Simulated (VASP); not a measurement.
Level of theory: revPBE GGA, VASP's PBE PAW potentials (set 64) (plane waves; VASP).

The input files of a VASP run:

File KPOINTS:
```
Regular mesh
0
G
 7 7 10
0 0 0
```

INCAR:
```
# general
SYSTEM =IrO2
PREC   =Accurate
ENCUT  =520   # plane-wave cut-off (eV)
LREAL  =.FALSE.   # projection in real space or not
LASPH  =.TRUE.

# electronic loop
EDIFF  =1E-7   # SCF stop (eV)
NELM   =100   # most electronic steps
ALGO   =Normal   # blocked Davidson
LMAXMIX=6   # l cut-off of mixed one-centre charges

# smearing
ISMEAR =1
SIGMA  =0.1   # width (eV)

# functional
GGA    =RE

# ions
IBRION =2
NSW    =30
ISIF   =4
EDIFFG =-0.01   # ionic stop

# output
LWAVE  =.FALSE.
LCHARG =.FALSE.
```

**POSCAR**
```
IrO2
1.0
  4.4732233048   0.0000000000   0.0000000000
  0.0000000000   4.4732233048   0.0000000000
  0.0000000000   0.0000000000   3.1328098966
Ir O
2 4
Cart
  0.0000000000   0.0000000000   0.0000000000
  2.2366116524   2.2366116524   1.5664049483
  1.3787943872   1.3787943872   0.0000000000
  3.6154060396   0.8578172652   1.5664049483
  0.8578172652   3.6154060396   1.5664049483
  3.0944289176   3.0944289176   0.0000000000
```

POTCAR, in this order: Ir O (PBE.64 set). Program: vasp_std.

Unless said otherwise, spin-orbit coupling is left out, though it shifts the bands of the heavy elements here.

### Question
What does the run give for the energy per atom (σ→0), band gap (on the k-mesh)?

### Answer

```yaml
energy per atom (σ→0): -635.4 kJ/mol of atoms
band gap (on the k-mesh): none (metal, semimetal or under 0.01 eV)
```

**OSZICAR**
```
...
   4 F= -.39514777E+02 E0= -.39514785E+02  d E =-.256456E-02
       N       E                     dE             d eps       ncg     rms          rms(c)
DAV:   1    -0.395148223669E+02   -0.45083E-04   -0.16143E-02  3004   0.993E-01    0.551E-02
DAV:   2    -0.395148211323E+02    0.12346E-05   -0.32688E-04  3983   0.165E-01    0.340E-02
DAV:   3    -0.395148128106E+02    0.83217E-05   -0.10333E-05  3920   0.250E-02    0.167E-02
DAV:   4    -0.395148112444E+02    0.15662E-05   -0.28051E-06  3920   0.133E-02    0.409E-03
DAV:   5    -0.395148112805E+02   -0.36104E-07   -0.19667E-07  1649   0.461E-03
   5 F= -.39514811E+02 E0= -.39514818E+02  d E =-.259855E-02
```

The compound is IrO2 in the rutile structure. This cell is one point of a volume scan, at 0.94 of the reference volume. Symmetry was kept, so distortions that lower it aren't found.
